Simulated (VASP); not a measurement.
Input for VASP

### KPOINTS
```
Automatic mesh
0
Gamma
5 5 3
0 0 0
```

**POSCAR**
```
SnSe2
1
    1.9050000000    -3.2995570000     0.0000000000
    1.9050000000     3.2995570000     0.0000000000
    0.0000000000     0.0000000000     6.1400000000
Sn Se
1 2
Direct
  0.0000000000   0.0000000000   0.0000000000
  0.3333330000   0.6666670000   0.2500000000
  0.6666670000   0.3333330000   0.7500000000
```

**INCAR**
```
SYSTEM = SnSe2
PREC = Accurate
ENCUT = 400
EDIFF = 1E-6
NELM = 100
ALGO = Normal
LREAL = .FALSE.
LASPH = .TRUE.
ISMEAR = 0
SIGMA = 0.05
LMAXMIX = 4
LWAVE = .FALSE.
LCHARG = .FALSE.
ISIF = 2
METAGGA = R2SCAN
LEPSILON = .TRUE.
```

POTCAR, in this order: Sn_d Se (PBE.64 set). Program: vasp_std.

The resulting files:

### standard output
```
 POSCAR found type information on POSCAR SnSe
 POSCAR found :  2 types and       3 ions
 Reading from existing POTCAR
 Reading from existing POTCAR

 -----------------------------------------------------------------------------
|                                                                             |
|               ----> ADVICE to this user running VASP <----                  |
|                                                                             |
|     You enforced a specific xc type in the INCAR file but a different       |
|     type was found in the POTCAR file.                                      |
|     I HOPE YOU KNOW WHAT YOU ARE DOING!                                     |
|                                                                             |
 -----------------------------------------------------------------------------

 LDA part: xc-table for (None), standard interpolation
 POSCAR, INCAR and KPOINTS ok, starting setup
 WAVECAR not read
 entering main loop
       N       E                     dE             d eps       ncg     rms          rms(c)
DAV:   1     0.132020676305E+03    0.13202E+03   -0.11172E+04   408   0.147E+03
DAV:   2    -0.409216697360E+02   -0.17294E+03   -0.16972E+03   441   0.348E+02
DAV:   3    -0.584395665902E+02   -0.17518E+02   -0.17012E+02   519   0.114E+02
DAV:   4    -0.589791261846E+02   -0.53956E+00   -0.53915E+00   526   0.209E+01
DAV:   5    -0.589905721831E+02   -0.11446E-01   -0.11445E-01   594   0.304E+00    0.607E+00
DAV:   6    -0.545485872813E+02    0.44420E+01   -0.16423E+00   477   0.207E+01    0.418E+00
DAV:   7    -0.545515965711E+02   -0.30093E-02   -0.24185E-01   543   0.309E+00    0.138E+00
DAV:   8    -0.545569949334E+02   -0.53984E-02   -0.13245E-02   477   0.127E+00    0.310E-01
DAV:   9    -0.545580137372E+02   -0.10188E-02   -0.20420E-03   480   0.356E-01    0.827E-02
DAV:  10    -0.545580764499E+02   -0.62713E-04   -0.22929E-04   529   0.173E-01    0.423E-02
DAV:  11    -0.545581118074E+02   -0.35357E-04   -0.61353E-05   437   0.710E-02    0.114E-02
DAV:  12    -0.545581147766E+02   -0.29692E-05   -0.77259E-06   538   0.234E-02    0.411E-03
DAV:  13    -0.545581150881E+02   -0.31152E-06   -0.63831E-07   282   0.599E-03
   1 F= -.54558115E+02 E0= -.54558115E+02  d E =-.765121E-17

 -----------------------------------------------------------------------------
|                                                                             |
|     EEEEEEE  RRRRRR   RRRRRR   OOOOOOO  RRRRRR      ###     ###     ###     |
|     E        R     R  R     R  O     O  R     R     ###     ###     ###     |
|     E        R     R  R     R  O     O  R     R     ###     ###     ###     |
|     EEEEE    RRRRRR   RRRRRR   O     O  RRRRRR       #       #       #      |
|     E        R   R    R   R    O     O  R   R                               |
|     E        R    R   R    R   O     O  R    R      ###     ###     ###     |
|     EEEEEEE  R     R  R     R  OOOOOOO  R     R     ###     ###     ###     |
|                                                                             |
|     You have switched on METAGGA and linear-response routines. This         |
|     combination is currently not supported. If you have selected            |
|     LEPSILON=.TRUE., you can try using LCALCEPS=.TRUE. instead. In all      |
|     other cases, VASP will stop. SOOO sorry...                              |
|                                                                             |
|       ---->  I REFUSE TO CONTINUE WITH THIS SICK JOB ... BYE!!! <----       |
|                                                                             |
 -----------------------------------------------------------------------------
```

**Question.** From input and log, find the fault in this run and mend it.

**Answer.** The cause: LEPSILON was set with a meta-GGA. VASP stops with an error: You have switched on METAGGA and linear-response routines. This combination is currently not supported. If you have selected LEPSILON=.TRUE., you can try using LCALCEPS=.TRUE. instead. In all other cases, VASP will stop. SOOO sorry... ----> I REFUSE TO CONTINUE WITH THIS SICK JOB ... BYE!!! <---- To mend it, use a GGA with LEPSILON, or finite fields (LCALCEPS) with the meta-GGA. The plain static run on this cell (PBE GGA, plane waves, VASP's PBE PAW potentials (set 64)) converges, and its OSZICAR ends with
```
   1 F= -.11721069E+02 E0= -.11721069E+02  d E =-.704698E-14
```

The compound is SnSe2 in the 1T layered structure. The cell was not relaxed at this level.
